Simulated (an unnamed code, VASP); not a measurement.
# One calculation of BAuCl3, two programs

Contents of INCAR:

```
ALGO = Normal
EDIFF = 1E-6
EDIFFG = -0.04
ENCUT = 600
GGA = PE
IBRION = 2
ISIF = 3
ISMEAR = 0
LASPH = True
LCHARG = False
LREAL = False
LWAVE = False
NELM = 80
NSW = 90
PREC = Accurate
SIGMA = 0.1
```

KPOINTS

```
k-points
0
Gamma
  4 4 4
```

Contents of POSCAR:

```
BAuCl3
1.0
    4.5984956778      0.0000000000      0.0000000000
    0.0000000000      4.5984956778      0.0000000000
    0.0000000000      0.0000000000      4.5984956778
B Au Cl
1 1 3
Direct
    0.0000000000      0.0000000000      0.0000000000
    0.5000000000      0.5000000000      0.5000000000
    0.0000000000      0.5000000000      0.5000000000
    0.5000000000      0.0000000000      0.5000000000
    0.5000000000      0.5000000000      0.0000000000
```

Input for the unnamed code:

```yaml
crystal:
  lattice:
    - [4.5984956778, 0.0, 0.0]
    - [0.0, 4.5984956778, 0.0]
    - [0.0, 0.0, 4.5984956778]
  atoms:
    - { symbol: B, position: [0.0, 0.0, 0.0] }
    - { symbol: Au, position: [0.5, 0.5, 0.5] }
    - { symbol: Cl, position: [0.0, 0.5, 0.5] }
    - { symbol: Cl, position: [0.5, 0.0, 0.5] }
    - { symbol: Cl, position: [0.5, 0.5, 0.0] }
basis:
  ecutwfc: 420
kpoints:
  mp_grid: { grid: [4, 4, 4] }
hamiltonian:
  xc: pbe
scf:
  occupations: { method: gaussian, width: 0.1 }
  lower_state_search: "off"
output:
  forces: true
  stress: true
  eigenvalues: true
relax:
  adjacent_minimum: "off"
  f_tol: 0.04
  max_steps: 70
  cell: { stress_tol: 0.4 }
```

Alike in both runs: task relaxation of cell and atoms; functional PBE; k mesh 4 × 4 × 4; occupations gaussian, width 0.1 eV; no spin polarisation.

|  | VASP | unnamed code |
| --- | --- | --- |
| version | VASP 6.6.1 | unnamed code |
| potentials or method | VASP PAW PBE potentials, release 64 (B, Au, Cl) | scalar-relativistic, plane waves, PAW |
| plane-wave cutoff (eV) | 600 | 420 |
| valence electrons in the cell | 35 | 43 |

The unnamed code gave:

| Quantity | Value |
| --- | --- |
| gap on the k mesh at the Fermi level, each at its own relaxed structure (eV) | none |
| relaxed volume (Å³/atom) | 25.35 |
| relaxed cell length with the largest relative difference (Å) | 5.023 |
| energy change over the relaxation (meV/atom) | -313 |

Question: Estimate VASP's values.

Answer: gap on the k mesh at the Fermi level, each at its own relaxed structure (eV): none; relaxed volume (Å³/atom): 25.55; relaxed cell length with the largest relative difference (Å): 5.036; energy change over the relaxation (meV/atom): -307.

A gap of «none» marks a metal or a gap that the smearing closes. The two sets of potentials don't hold the same shells in valence.

Caveats: the volume moved by over 15 % (VASP); an odd number of electrons without spin polarisation forces a metal; a magnetic or distorted state may lie lower. The runs have no spin-orbit coupling, so splittings on Au are missing.

Time and hardware:

- unnamed code: 10 s of wall time on 1 thread of an Arm Neoverse V1, started by `dft run input.yaml --threads 1 --pin off --max-ram 2560MiB --backend cpu --events-out ev --progress --plain --runs-dir out`.

Each time is that of a single run on a shared host, so it is rough. The unnamed code's time covers its whole relaxation, of 5 steps. The unnamed code was a development build. These times show the scale of the cost.
